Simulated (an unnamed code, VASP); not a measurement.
# InS in two plane-wave programs

Aim: how closely do two programs agree when they are given the same cell, functional and k mesh? The cell is taken from a series of runs on this material, whose earlier steps may have relaxed, scaled, displaced or heated it; both programs get it as it stands. Other levels of theory on this material are compared in a session of their own.

Method: plane waves, with VASP 6.6.1 beside it; PBE, spin-orbit coupling, in the unnamed code.

### Step 1. The starting structure

The cell holds 8 atoms: 4 In and 4 S. Cell: a = 3.879 Å, b = 3.879 Å, c = 49.800 Å, α = 90.0°, β = 90.0°, γ = 120.0°. Vacuum lies along c.

### Step 2. The unnamed code: single point, PBE, spin-orbit coupling

The unnamed code runs on its PAW fully relativistic soft_1 files.

A single point takes one fixed geometry, so differences don't come from the geometry; what else differs is listed under the comparison.

Contents of input.yaml:

```yaml
crystal:
  lattice:
    - [3.8785690487, 0.0, 0.0]
    - [-1.9392845244, 3.3589393265, 0.0]
    - [0.0, 0.0, 49.8]
  atoms:
    - { symbol: In, position: [0.3333333333, 0.6666666667, 0.4467354628] }
    - { symbol: In, position: [0.3333333333, 0.6666666667, 0.390549983] }
    - { symbol: S, position: [0.6666666667, 0.3333333333, 0.470502757] }
    - { symbol: S, position: [0.6666666667, 0.3333333333, 0.3666339548] }
    - { symbol: In, position: [0.6666666667, 0.3333333333, 0.609450017] }
    - { symbol: In, position: [0.6666666667, 0.3333333333, 0.5532645372] }
    - { symbol: S, position: [0.3333333333, 0.6666666667, 0.6333660452] }
    - { symbol: S, position: [0.3333333333, 0.6666666667, 0.529497243] }
  periodic: [true, true, false]
kpoints:
  mp_grid: { grid: [6, 6, 1] }
  band_path:
    path:
      - [0.0, 0.0, 0.0]
      - [0.5, 0.0, 0.0]
      - [0.3333333333, 0.3333333333, 0.0]
      - [0.1, 0.0, 0.0]
    npoints: 1
hamiltonian:
  xc: pbe
  pseudopotentials: { kind: paw_fr, paw: { folder: soft_1 } }
scf:
  occupations: { method: fixed }
  n_extra_bands: 12
magnetization:
  noncollinear: true
  spin_orbit: true
output:
  eigenvalues: true
  forces: true
  stress: true
  write_density: true
  write_potential: true
  elf: true
  volumetric_format: npy
```

On the command line:

```sh
$ dft run input.yaml --threads 8 --pin off --max-ram 17510MiB --backend cpu --events-out ev --progress --plain --runs-dir out
```

Numbers of over 12 decimals in the logs are rounded to 6 here.

Log:

```text
scf.n_extra_bands = 12 over 76 filled bands (N_el = 76.0): the run solves 88 bands
Engine: dft, aarch64-unknown-linux-gnu
Pseudopotentials: kind: paw_fr
Pseudopotential: In, paw, valence charge 13, recommended cutoff 420 eV (normal), soft_1/In.paw
Pseudopotential: S, paw, valence charge 6, recommended cutoff 420 eV (normal), soft_1/S.paw
Functional definition: PBE
  parameter kappa = 0.804
  parameter beta = 0.066725
  exchange = pbe_x(kappa = kappa, mu = beta*pi^2/3)
  correlation = pbe_c(beta = beta)
non-collinear run that drives no moment, with spin-orbit: no starting moment large enough to seed its density (crystal.atoms[].spin), no starting occupations that ask for one, no magnetisation constraint and no magnetic field, so the semilocal B_xc is pinned to zero
Crystal: 8 atoms, lattice volume = 648.788 Å³
Basis set: ecut = 420 eV, 12815 PW (Γ), exchange–correlation on 54×54×720 points (8 copies of the dense FFT grid, shifted against one another)
Bands: 88, of which v1, the nominal top of the filled ones, is band 76 counted from 1 (75 counted from 0)
Symmetry: 12 space group operations + 12 with time reversal
Magnetic group: BNS 164.86 (UNI 1316), of the structure as read, at distance tolerance 8.7e-5 Å
k-points: 7 of 36
Projection manifold: j_resolved (fully-relativistic pseudo-atomic orbitals)
Non-local potential: In, projectors of the file, resolved by j, l = 0: 2, l = 1: 4, l = 2: 4, l = 3: 2
Non-local potential: S, projectors of the file, resolved by j, l = 0: 2, l = 1: 4, l = 2: 2
PAW form: soft (Blöchl's): semilocal exchange-correlation on the pseudo side does not see the compensation charge
PAW one-centre angular grid: In, 590 points (default); XC on 64 Gauss nodes
PAW one-centre angular grid: S, 110 points (default); XC on 64 Gauss nodes
Initial density: superposition of atomic densities (neutral atoms: chi_scale 0, normalization atom)
Initial wavefunctions: pseudopotential atomic-orbital guess
Functional: x = pbe(κ = 0.804, μ = 0.219515), c = pbe(β = 0.066725)
SCF iter   1: F=—  HF=-26013.382994 eV  |F-HF|=—  |Δ(HF+E_count)|=         —  Δρ=2.18e-2  dr2=6.51e0  dr2_m=0.00e0 (ungated)  ethr=3.10e-3  |M|=0.00e0 ∫|m|=0.00e0 μB  |m|>n=0.0e0 m-floor=0.0e0 τ_xc=0.0e0  β_m=0.30  ⟨swp⟩=7.4  Hψ=1766  notcnv=0  defer=54
preconditioner: auto → Resta (q_TF=auto, 1.908 Å⁻¹)  ε∞=2.0  [insulator: Δε(μ)=1.673 eV  Ē_g=12.698 eV  n_scr=60 (ndim 8)  ℏωp=12.7 eV  f_vac=0.659  ε∞_Penn≈2.0  vacuum switching on, ρ_ref=1.2e-2 e/Å³]
spin=Noncollinear: Resta preconditioning applied to the charge; magnetization (m_x, m_y, m_z) channels mix plain (no charge-response kernel on spin).
SCF iter   2: F=—  HF=-26011.975128 eV  |F-HF|=—  |Δ(HF+E_count)|=    1.41e0  Δρ=1.21e-2  dr2=1.11e0  dr2_m=0.00e0 (ungated)  ethr=3.10e-3  |M|=0.00e0 ∫|m|=0.00e0 μB  |m|>n=0.0e0 m-floor=0.0e0 τ_xc=0.0e0  β_m=0.39  ⟨swp⟩=3.9  Hψ=543  notcnv=0  defer=54
SCF iter   3: F=—  HF=-26011.789083 eV  |F-HF|=—  |Δ(HF+E_count)|=   1.86e-1  Δρ=6.37e-3  dr2=1.81e-1  dr2_m=0.00e0 (ungated)  ethr=1.46e-3  |M|=0.00e0 ∫|m|=0.00e0 μB  |m|>n=0.0e0 m-floor=0.0e0 τ_xc=0.0e0  β_m=0.53  ⟨swp⟩=3.1  Hψ=642  notcnv=0  defer=52
SCF iter   4: F=—  HF=-26011.790904 eV  |F-HF|=—  |Δ(HF+E_count)|=   1.82e-3  Δρ=1.58e-3  dr2=2.72e-2  dr2_m=0.00e0 (ungated)  ethr=2.38e-4  |M|=0.00e0 ∫|m|=0.00e0 μB  |m|>n=0.0e0 m-floor=0.0e0 τ_xc=0.0e0  β_m=0.56  ⟨swp⟩=3.7  Hψ=615  notcnv=0  defer=56
SCF iter   5: F=—  HF=-26011.795227 eV  |F-HF|=—  |Δ(HF+E_count)|=   4.32e-3  Δρ=8.51e-4  dr2=4.65e-2  dr2_m=0.00e0 (ungated)  ethr=3.58e-5  |M|=0.00e0 ∫|m|=0.00e0 μB  |m|>n=0.0e0 m-floor=0.0e0 τ_xc=0.0e0  β_m=0.44  ⟨swp⟩=5.6  Hψ=674  notcnv=0  defer=56
SCF iter   6: F=—  HF=-26011.790603 eV  |F-HF|=—  |Δ(HF+E_count)|=   4.62e-3  Δρ=2.99e-4  dr2=6.15e-4  dr2_m=0.00e0 (ungated)  ethr=3.58e-5  |M|=0.00e0 ∫|m|=0.00e0 μB  |m|>n=0.0e0 m-floor=0.0e0 τ_xc=0.0e0  β_m=0.51  ⟨swp⟩=3.9  Hψ=396  notcnv=0  defer=56
SCF iter   7: F=—  HF=-26011.790962 eV  |F-HF|=—  |Δ(HF+E_count)|=   3.59e-4  Δρ=1.25e-4  dr2=1.56e-4  dr2_m=0.00e0 (ungated)  ethr=8.09e-7  |M|=0.00e0 ∫|m|=0.00e0 μB  |m|>n=0.0e0 m-floor=0.0e0 τ_xc=0.0e0  β_m=0.60  ⟨swp⟩=3.9  Hψ=831  notcnv=0  defer=56
SCF iter   8: F=—  HF=-26011.791011 eV  |F-HF|=—  |Δ(HF+E_count)|=   4.98e-5  Δρ=4.49e-5  dr2=1.23e-5  dr2_m=0.00e0 (ungated)  ethr=2.06e-7  |M|=0.00e0 ∫|m|=0.00e0 μB  |m|>n=0.0e0 m-floor=0.0e0 τ_xc=0.0e0  β_m=0.70  ⟨swp⟩=2.6  Hψ=529  notcnv=0  defer=56
SCF iter   9: F=—  HF=-26011.791067 eV  |F-HF|=—  |Δ(HF+E_count)|=   5.55e-5  Δρ=1.90e-5  dr2=6.17e-6  dr2_m=0.00e0 (ungated)  ethr=1.62e-8  |M|=0.00e0 ∫|m|=0.00e0 μB  |m|>n=0.0e0 m-floor=0.0e0 τ_xc=0.0e0  β_m=0.72  ⟨swp⟩=3.1  Hψ=661  notcnv=0  defer=52
SCF iter  10: F=—  HF=-26011.791066 eV  |F-HF|=—  |Δ(HF+E_count)|=   9.86e-7  Δρ=5.39e-6  dr2=5.92e-7  dr2_m=0.00e0 (ungated)  ethr=8.12e-9  |M|=0.00e0 ∫|m|=0.00e0 μB  |m|>n=0.0e0 m-floor=0.0e0 τ_xc=0.0e0  β_m=0.68  ⟨swp⟩=3.0  Hψ=679  notcnv=0  defer=52
SCF iter  11: F=-26011.791066 eV  HF=-26011.791066 eV  |F-HF|=2.38e-8  |Δ(HF+E_count)|=   6.88e-8  Δρ=1.65e-6  dr2=3.95e-8  dr2_m=0.00e0 (ungated)  ethr=1.32e-10  |M|=0.00e0 ∫|m|=0.00e0 μB  |m|>n=0.0e0 m-floor=0.0e0 τ_xc=0.0e0  ⟨swp⟩=32.1  Hψ=3901  notcnv=0
SCF 1 converged in 11 iterations: F = -26011.791066 eV  dr2 = 3.95e-8
  greatest PAW one-centre occupation: 0.982 electrons in one spin orbital (limit 2), on the In atom at site 1 (counted from 0), in its partial waves of l = 2
NSCF: frozen V_eff on 4 k-points
SCF converged after 11 iterations
Magnetization: |M| = 0.0000 μB,  M = (+0.0000, +0.0000, +0.0000) μB
Absolute magnetization: 0.0000 μB (∫|m|)
  site 0: m = (+0.0000, +0.0000, +0.0000) μB, |m| = 0.0000 μB  (R = 1.04 Å)
  site 1: m = (+0.0000, +0.0000, +0.0000) μB, |m| = 0.0000 μB  (R = 1.05 Å)
  site 2: m = (+0.0000, +0.0000, +0.0000) μB, |m| = 0.0000 μB  (R = 1.04 Å)
  site 3: m = (+0.0000, +0.0000, +0.0000) μB, |m| = 0.0000 μB  (R = 1.05 Å)
  site 4: m = (+0.0000, +0.0000, +0.0000) μB, |m| = 0.0000 μB  (R = 1.05 Å)
  site 5: m = (+0.0000, +0.0000, +0.0000) μB, |m| = 0.0000 μB  (R = 1.04 Å)
  site 6: m = (+0.0000, +0.0000, +0.0000) μB, |m| = 0.0000 μB  (R = 1.05 Å)
  site 7: m = (+0.0000, +0.0000, +0.0000) μB, |m| = 0.0000 μB  (R = 1.04 Å)
Free energy (F): -26011.791066 eV
Harris-Foulkes:  -26011.791066 eV  (|F-HF|=2.38e-8)
Internal energy: -26011.791066 eV  (E = F + TS)
E sigma→0 (E₀):  -26011.791066 eV
Fermi energy:    -6.148651 eV
--- Per-component energies (eV) ---
  E_band       = -1193.650926
  E_kinetic    = 1293.937605
  E_local      = -297725.464560  (includes V_loc(G=0)·N_el)
  E_nonlocal   = 1448.223901
  E_hartree    = 147812.540854
  E_xc         = -924.417980
  E_vxc        = -684.451944  (∫ρ·V_xc dr)
  E_paw        = -19282.531559  (= ΣΔE_a)
  E_vpaw       = -1151.031681  (= ΣTr[D̂ρ^β])
  E_aug_tail   = 0.000567  (compensation charges beyond the density's cutoff)
  E_ewald      = 141365.920107
  E_smearing   = -0.000000  (= −TS)
  E_closure    = 0.000000  (closes the sum)
  Σ components = -26011.791066   (vs F -26011.791066, Δ=0.00e0)
--- Forces (eV/Å), atoms counted from 1 ---
  atom   1  In     0.00000000    -0.00000000    -0.01197688
  atom   2  In    -0.00000000     0.00000000    -0.06373571
  atom   3  S      0.00000000     0.00000000    -0.02223079
  atom   4  S     -0.00000000    -0.00000000    -0.06643521
  atom   5  In     0.00000000    -0.00000000     0.06373571
  atom   6  In     0.00000000     0.00000000     0.01197688
  atom   7  S      0.00000000    -0.00000000     0.06643521
  atom   8  S     -0.00000000    -0.00000000     0.02223079
  max |Σ_I F_I| component: 9.25e-18 eV/Å
--- 2D stress c σ (N/m, compression-positive) ---
        2.491295      -0.000000       0.000000
       -0.000000       2.491295       0.000000
        0.000000       0.000000       0.000000
  P = ½ c Tr σ = 2.4913 N/m
--- Band table (eV; the first three rows and the last of 7) ---
  k-point 0: bands = [... 72 lower, -6.8035, -6.8035, -6.1487, -6.1487, -4.7292, -4.7292, -4.1818, -4.1818, ... 8 higher]
  k-point 1: bands = [... 72 lower, -6.5483, -6.5483, -6.1522, -6.1522, -3.7923, -3.7923, -3.5675, -3.5675, ... 8 higher]
  k-point 2: bands = [... 72 lower, -6.7212, -6.7212, -6.6307, -6.6307, -3.7976, -3.7976, -3.5563, -3.5563, ... 8 higher]
  k-point 6: bands = [... 72 lower, -7.2320, -7.2320, -7.2081, -7.2081, -3.8157, -3.8157, -3.5529, -3.5529, ... 8 higher]
```

It took 29 s on 8 threads of Arm Neoverse V2, shared host; peak memory 4.5 GiB.

Reading the cycles: dr2 is the Hartree energy of the density residual (eV), the measure of convergence; HF is the Harris–Foulkes estimate of the energy, which meets the free energy F at convergence.

(Continued in part 2 of 2.)

[Lines on the potential files, build, host, timing and source positions are cut from VASP's logs without a mark.]

[Logs are printed without paths, hosts, clocks, repeated set-up lines and the standing remarks that a program may print on its own settings, such as how far it seeks lower states.]

[Hosts, paths, dates, database ids (printed as entryN), source tags and the programs' standing remarks are cut or masked in the printed files.]

[VASP runs that did not converge can be left out without a line of their own.]
